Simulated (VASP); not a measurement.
Output of a VASP run:

OSZICAR:
```
       N       E                     dE             d eps       ncg     rms          rms(c)
DAV:   1    -0.870428810401E+02   -0.87043E+02   -0.69557E-06   648   0.189E-02    0.183E-03
DAV:   2    -0.870428808504E+02    0.18964E-06   -0.41059E-06   692   0.856E-03    0.203E-03
DAV:   3    -0.870428806305E+02    0.21998E-06   -0.14914E-07   460   0.288E-03    0.158E-03
DAV:   4    -0.870428802887E+02    0.34176E-06   -0.59099E-07   548   0.617E-03
   1 F= -.87042880E+02 E0= -.87042880E+02  d E =-.215308E-14
```

**OUTCAR**
```
------------------------ aborting loop because EDIFF is reached ----------------------------------------
  FORCE on cell =-STRESS in cart. coord.  units (eV):
  Direction    XX          YY          ZZ          XY          YZ          ZX
  --------------------------------------------------------------------------------------
  Total       -2.9594392     -1.0353205     -0.1830098      0.0000000      0.0000000      0.0000000
  in kB       -7.9921804     -2.7959582     -0.4942313      0.0000000      0.0000000      0.0000000
  external PRESSURE =      -3.7607900 kB  Pullay stress =       0.0000000 kB
  volume of cell :      593.27
      direct lattice vectors                 reciprocal lattice vectors
     3.009173770  0.000000000  0.000000000     0.332317133  0.000000000  0.000000000
     0.000000000  6.378013413  0.000000000     0.000000000  0.156788632  0.000000000
     0.000000000  0.000000000 30.911638281     0.000000000  0.000000000  0.032350275
 POSITION                                       TOTAL-FORCE (eV/Angst)
 -----------------------------------------------------------------------------------
      0.00000      3.18901      7.78379        -0.000000      0.000000     -0.017195
      0.00000      0.00000     11.09675        -0.000000      0.000000     -0.015026
      1.50459      5.18355      8.98134        -0.000000     -0.012919     -0.005263
      1.50459      1.19447      8.98134        -0.000000      0.012919     -0.005263
      0.00000      3.18901     10.29915        -0.000000      0.000000     -0.003546
      0.00000      3.18901     14.19823        -0.000000      0.000000     -0.000022
      1.50459      1.92618     12.29634        -0.000000      0.021103     -0.012501
      1.50459      4.45183     12.29634        -0.000000     -0.021103     -0.012501
      0.00000      0.00000     13.55090        -0.000000      0.000000     -0.027626
      0.00000      0.00000     17.36074        -0.000000      0.000000      0.027626
      1.50459      5.13475     15.45582        -0.000000      0.004296      0.000000
      1.50459      1.24327     15.45582        -0.000000     -0.004296      0.000000
      0.00000      3.18901     16.71340        -0.000000      0.000000      0.000022
      0.00000      3.18901     20.61249        -0.000000      0.000000      0.003546
      1.50459      1.92618     18.61530         0.000000      0.021103      0.012501
      1.50459      4.45183     18.61530        -0.000000     -0.021103      0.012501
      0.00000      0.00000     19.81489         0.000000      0.000000      0.015026
      1.50459      5.18355     21.93029        -0.000000     -0.012919      0.005263
      1.50459      1.19447     21.93029        -0.000000      0.012919      0.005263
      0.00000      3.18901     23.12784        -0.000000      0.000000      0.017195
      0.00000      0.00000      9.23896        -0.000000      0.000000      0.011677
      1.50459      3.18901      8.88746        -0.000000      0.000000     -0.017318
      0.00000      3.18901     12.22437        -0.000000      0.000000     -0.014078
      1.50459      0.00000     12.35746        -0.000000      0.000000     -0.001888
      0.00000      0.00000     15.45582        -0.000000      0.000000      0.000000
      1.50459      3.18901     15.45582        -0.000000      0.000000      0.000000
      0.00000      3.18901     18.68727        -0.000000      0.000000      0.014078
      1.50459      0.00000     18.55418        -0.000000      0.000000      0.001888
      0.00000      0.00000     21.67268        -0.000000      0.000000     -0.011677
      1.50459      3.18901     22.02418        -0.000000      0.000000      0.017318
 -----------------------------------------------------------------------------------
    total drift:                                0.000000      0.000000      0.000000
  FREE ENERGIE OF THE ION-ELECTRON SYSTEM (eV)
  ---------------------------------------------------
  free  energy   TOTEN  =       -87.0428802887 eV

  energy  without entropy=      -87.0428802887  energy(sigma->0) =      -87.04288029

 total charge

# of ion       s       p       d       tot
------------------------------------------
    1        0.556   0.002   0.000   0.558
    2        0.579   0.002   0.000   0.581
    3        0.571   0.002   0.000   0.573
    4        0.571   0.002   0.000   0.573
    5        0.557   0.002   0.000   0.559
    6        0.569   0.002   0.000   0.571
    7        0.573   0.002   0.000   0.575
    8        0.573   0.002   0.000   0.575
    9        0.583   0.002   0.000   0.585
   10        0.583   0.002   0.000   0.585
   11        0.574   0.002   0.000   0.576
   12        0.574   0.002   0.000   0.576
   13        0.569   0.002   0.000   0.571
   14        0.557   0.002   0.000   0.559
...
```
(Selected blocks of OUTCAR.)

File POSCAR:
```
MgH2(110) slab
1
    3.0091737703     0.0000000000     0.0000000000
    0.0000000000     6.3780134126     0.0000000000
    0.0000000000     0.0000000000    30.9116382811
H Mg
20 10
Direct
  1.0000000000   0.5000000000   0.2518078671
  1.0000000000   1.0000000000   0.3589828009
  0.5000000000   0.8127213465   0.2905489761
  0.5000000000   0.1872786535   0.2905489761
  1.0000000000   0.5000000000   0.3331802971
  0.0000000000   0.5000000000   0.4593167635
  0.5000000000   0.3020036505   0.3977899014
  0.5000000000   0.6979963495   0.3977899014
  0.0000000000   1.0000000000   0.4383753862
  1.0000000000   1.0000000000   0.5616246138
  0.5000000000   0.8050700849   0.5000000000
  0.5000000000   0.1949299151   0.5000000000
  0.0000000000   0.5000000000   0.5406832365
  1.0000000000   0.5000000000   0.6668197029
  0.5000000000   0.3020036505   0.6022100986
  0.5000000000   0.6979963495   0.6022100986
  1.0000000000   1.0000000000   0.6410171991
  0.5000000000   0.8127213465   0.7094510239
  0.5000000000   0.1872786535   0.7094510239
  1.0000000000   0.5000000000   0.7481921329
  1.0000000000   1.0000000000   0.2988828985
  0.5000000000   0.5000000000   0.2875117676
  1.0000000000   0.5000000000   0.3954617815
  0.5000000000   1.0000000000   0.3997671778
  1.0000000000   1.0000000000   0.5000000000
  0.5000000000   0.5000000000   0.5000000000
  0.0000000000   0.5000000000   0.6045382185
  0.5000000000   1.0000000000   0.6002328222
  1.0000000000   1.0000000000   0.7011171015
  0.5000000000   0.5000000000   0.7124882324
```

Task: Reconstruct the remaining input files.

Result: One answer among several that fit: the input of the run itself, PBE GGA, plane waves, VASP's PBE PAW potentials (set 64).

**KPOINTS**
```
K-points
0
Gamma
 7 3 1
```

### INCAR
```
SYSTEM=MgH2(110) slab
PREC=Normal; ENCUT=400; LREAL=Auto
LASPH=.TRUE.
EDIFF=1E-6; NELM=100; NELMIN=4
ALGO=Normal
ISMEAR=0; SIGMA=0.05
GGA=PE
LWAVE=.FALSE.; LCHARG=.FALSE.; LORBIT=11
LVHAR=.TRUE.
DIPOL=0.5 0.5 0.5
LDIPOL=.TRUE.; IDIPOL=3
```

POTCAR, in this order: H Mg (PBE.64 set). Program: vasp_std. Read from the step before: WAVECAR.

The cell is a thin slab with vacuum, built from MgH2 (rutile): (110) face.
